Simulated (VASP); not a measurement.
OSZICAR of a VASP run on Au:

File OSZICAR:
```
       N       E                     dE             d eps       ncg     rms          rms(c)
DAV:   1     0.427049399487E+04    0.42705E+04   -0.30824E+05  3376   0.132E+03
DAV:   2    -0.117839353862E+03   -0.43883E+04   -0.41657E+04  3600   0.325E+02
DAV:   3    -0.300075236124E+03   -0.18224E+03   -0.17542E+03  3616   0.615E+01
DAV:   4    -0.302980113915E+03   -0.29049E+01   -0.28827E+01  3634   0.761E+00
DAV:   5    -0.303021279541E+03   -0.41166E-01   -0.41100E-01  3562   0.868E-01    0.694E+01
DAV:   6    -0.283325726101E+03    0.19696E+02   -0.53198E+01  3492   0.134E+01    0.440E+01
DAV:   7    -0.282102956133E+03    0.12228E+01   -0.55646E+00  3530   0.403E+00    0.163E+01
DAV:   8    -0.281896609639E+03    0.20635E+00   -0.75105E-01  3468   0.165E+00    0.232E+00
DAV:   9    -0.281895756780E+03    0.85286E-03   -0.48367E-03  3554   0.138E-01    0.171E-01
DAV:  10    -0.281895851370E+03   -0.94589E-04   -0.93627E-05  3564   0.165E-02    0.267E-02
DAV:  11    -0.281895845349E+03    0.60210E-05   -0.41487E-05  3530   0.113E-02    0.368E-03
DAV:  12    -0.281895845447E+03   -0.98305E-07   -0.25132E-07  2604   0.795E-04
   1 F= -.28189585E+03 E0= -.28190164E+03  d E =0.173842E-01
 Found     1 degrees of freedom:
       N       E                     dE             d eps       ncg     rms          rms(c)
DAV:   1    -0.281894236438E+03    0.16089E-02   -0.14465E+00  5124   0.154E+00    0.979E-02
DAV:   2    -0.281895418097E+03   -0.11817E-02   -0.11895E-02  5280   0.191E-01    0.659E-02
DAV:   3    -0.281895358903E+03    0.59194E-04   -0.20948E-04  5346   0.221E-02    0.487E-02
DAV:   4    -0.281895315193E+03    0.43710E-04   -0.21450E-04  5240   0.186E-02    0.100E-02
DAV:   5    -0.281895315110E+03    0.83062E-07   -0.42264E-06  5330   0.677E-03    0.733E-03
DAV:   6    -0.281895314631E+03    0.47921E-06   -0.53944E-07  5304   0.250E-03    0.430E-03
DAV:   7    -0.281895314084E+03    0.54665E-06   -0.28823E-06  5154   0.207E-03    0.540E-04
DAV:   8    -0.281895314085E+03   -0.11132E-08   -0.45724E-08  3048   0.470E-04
   2 F= -.28189531E+03 E0= -.28190111E+03  d E =0.173801E-01
       N       E                     dE             d eps       ncg     rms          rms(c)
DAV:   1    -0.281891535054E+03    0.37790E-02   -0.51480E+00  5076   0.274E+00    0.190E-01
DAV:   2    -0.281895673936E+03   -0.41389E-02   -0.41740E-02  5274   0.358E-01    0.129E-01
DAV:   3    -0.281895457398E+03    0.21654E-03   -0.75024E-04  5336   0.417E-02    0.919E-02
DAV:   4    -0.281895321216E+03    0.13618E-03   -0.77212E-04  5234   0.350E-02    0.195E-02
DAV:   5    -0.281895318004E+03    0.32116E-05   -0.16127E-05  5288   0.121E-02    0.134E-02
DAV:   6    -0.281895315781E+03    0.22230E-05   -0.27378E-06  5314   0.465E-03    0.739E-03
DAV:   7    -0.281895314080E+03    0.17007E-05   -0.90235E-06  5200   0.364E-03    0.921E-04
DAV:   8    -0.281895314086E+03   -0.55443E-08   -0.14854E-07  3674   0.801E-04
   3 F= -.28189531E+03 E0= -.28190111E+03  d E =0.173801E-01
```

### Question
Which electronic solver shows in the log?

### Answer
It is blocked Davidson (ALGO = Normal, or the opening steps of other solvers). The INCAR had ALGO = Normal.

### Question
Can the final energy be trusted as converged?

### Answer
Self-consistency was reached. It stopped with EDIFF = 1E-7, NELM = 100 (LDA (Ceperley-Alder, Perdew-Zunger), plane waves, VASP's LDA PAW potentials (set 64)).

The cell is a 64-atom supercell of fcc Au, stretched beyond its LDA equilibrium volume (pressure -9.5 GPa). This is a phonon run: step 1 is the undisplaced crystal, and steps 2 and 3 have one atom displaced by 0.015 Å either way, so the final energy isn't that of Au at equilibrium.
